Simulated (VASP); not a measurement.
All values below come from PBE GGA, VASP's PBE PAW potentials (set 64) (plane waves; VASP 6.6.1).

VASP ran on this input.

POSCAR:
```
Rh
1
    0.0000000000     1.9148817749     1.9148817749
    1.9148817749     0.0000000000     1.9148817749
    1.9148817749     1.9148817749     0.0000000000
Rh
1
Direct
  0.0000000000   0.0000000000   0.0000000000
```

File KPOINTS:
```
Regular mesh
0
gamma
  20 20 20
0 0 0
```

**INCAR**
```
LCHARG  =  .FALSE.
ISIF  =  2   ! forces and stress, cell fixed
EDIFF  =  1E-5
NSW  =  20
LASPH  =  .TRUE.
LMAXMIX  =  4   ! l cut-off of mixed one-centre charges
ALGO  =  Fast   ! Davidson, then RMM-DIIS
ENCUT  =  400   ! plane-wave cut-off (eV)
LREAL  =  .FALSE.
NELM  =  100
SYSTEM  =  Rh
ISMEAR  =  1
GGA  =  PE   ! PBE
IBRION  =  2
LWAVE  =  .FALSE.
SIGMA  =  0.1   ! width (eV)
EDIFFG  =  -0.03
NELMIN  =  4
PREC  =  Normal
```

POTCAR, in this order: Rh_pv (PBE.64 set). Program: vasp_std.

Output

File OSZICAR:
```
       N       E                     dE             d eps       ncg     rms          rms(c)
DAV:   1     0.960956846240E+02    0.96096E+02   -0.82490E+03  5745   0.120E+03
DAV:   2    -0.652172536756E+01   -0.10262E+03   -0.98226E+02  5817   0.344E+02
DAV:   3    -0.775297598696E+01   -0.12313E+01   -0.12262E+01  6514   0.432E+01
DAV:   4    -0.776036059050E+01   -0.73846E-02   -0.73835E-02  6165   0.344E+00
DAV:   5    -0.776047951939E+01   -0.11893E-03   -0.11893E-03  6406   0.398E-01    0.961E+00
RMM:   6    -0.727486720773E+01    0.48561E+00   -0.11282E+00  5632   0.126E+01    0.336E+00
RMM:   7    -0.726143400769E+01    0.13433E-01   -0.49977E-02  5632   0.246E+00    0.160E+00
RMM:   8    -0.725847114625E+01    0.29629E-02   -0.94008E-03  5632   0.130E+00    0.271E-01
RMM:   9    -0.725796047734E+01    0.51067E-03   -0.12189E-03  5632   0.434E-01    0.290E-02
RMM:  10    -0.725795837749E+01    0.20998E-05   -0.12503E-04  5603   0.148E-01    0.120E-02
RMM:  11    -0.725795853439E+01   -0.15690E-06   -0.21867E-05  3495   0.691E-02
   1 F= -.72579585E+01 E0= -.72580024E+01  d E =-.725796E+01
```

**OUTCAR**
```
------------------------ aborting loop because EDIFF is reached ----------------------------------------
  FORCE on cell =-STRESS in cart. coord.  units (eV):
  Direction    XX          YY          ZZ          XY          YZ          ZX
  --------------------------------------------------------------------------------------
  Total       -0.1320746     -0.1320746     -0.1320746      0.0000000     -0.0000000      0.0000000
  in kB      -15.0686375    -15.0686375    -15.0686375      0.0000000     -0.0000000      0.0000000
  external PRESSURE =     -15.0686375 kB  Pullay stress =       0.0000000 kB
  volume of cell :       14.04
      direct lattice vectors                 reciprocal lattice vectors
     0.000000000  1.914881775  1.914881775    -0.261112726  0.261112726  0.261112726
     1.914881775  0.000000000  1.914881775     0.261112726 -0.261112726  0.261112726
     1.914881775  1.914881775  0.000000000     0.261112726  0.261112726 -0.261112726
 POSITION                                       TOTAL-FORCE (eV/Angst)
 -----------------------------------------------------------------------------------
      0.00000      0.00000      0.00000         0.000000      0.000000      0.000000
 -----------------------------------------------------------------------------------
    total drift:                               -0.000000     -0.000000     -0.000000
  FREE ENERGIE OF THE ION-ELECTRON SYSTEM (eV)
  ---------------------------------------------------
  free  energy   TOTEN  =        -7.2579585344 eV

  energy  without entropy=       -7.2580901868  energy(sigma->0) =       -7.25800242

 reached required accuracy - stopping structural energy minimisation
```
(Selected blocks of OUTCAR.)

File OUTCAR:
```
 val. band max:       11.5262941182   @ k =  -0.3500   0.2000   0.0500

 cond. band min:      11.5277505501   @ k =  -0.3500   0.2500   0.0500


 Fermi energy:        11.5275469415

 k-point     1 :       0.0000    0.0000    0.0000
  band No.  band energies     occupation
      1     -34.8200      2.00000
      2     -34.8200      2.00000
      3     -34.8200      2.00000
      4       3.7148      2.00000
      5       8.5430      2.00000
      6       8.5430      2.00000
      7       8.5430      2.00000
      8      10.5613      2.00000
      9      10.5613      2.00000
     10      27.5286      0.00000
     11      32.8706      0.00000

 k-point     2 :       0.0500    0.0000    0.0000
  band No.  band energies     occupation
      1     -34.8371      2.00000
      2     -34.8223      2.00000
      3     -34.8223      2.00000
      4       3.8139      2.00000
      5       8.4993      2.00000
      6       8.5816      2.00000
      7       8.5816      2.00000
      8      10.5397      2.00000
      9      10.5397      2.00000
     10      27.6701      0.00000
     11      32.2913      0.00000

 k-point     3 :       0.1000    0.0000    0.0000
  band No.  band energies     occupation
      1     -34.8874      2.00000
      2     -34.8293      2.00000
      3     -34.8293      2.00000
      4       4.1015      2.00000
      5       8.3856      2.00000
      6       8.6857      2.00000
      7       8.6857      2.00000
      8      10.4891      2.00000
      9      10.4891      2.00000
     10      28.0553      0.00000
     11      31.0295      0.00000

 k-point     4 :       0.1500    0.0000    0.0000
  band No.  band energies     occupation
      1     -34.9640      2.00000
      2     -34.8402      2.00000
      3     -34.8402      2.00000
      4       4.5421      2.00000
      5       8.2559      2.00000
      6       8.8156      2.00000
      7       8.8156      2.00000
      8      10.4563      2.00000
      9      10.4563      2.00000
...
```

The compound is Rh in the fcc structure. The cell was held fixed in this run, and the pressure of about -15 kB shows that it is slightly stretched, not at zero stress, at these settings.
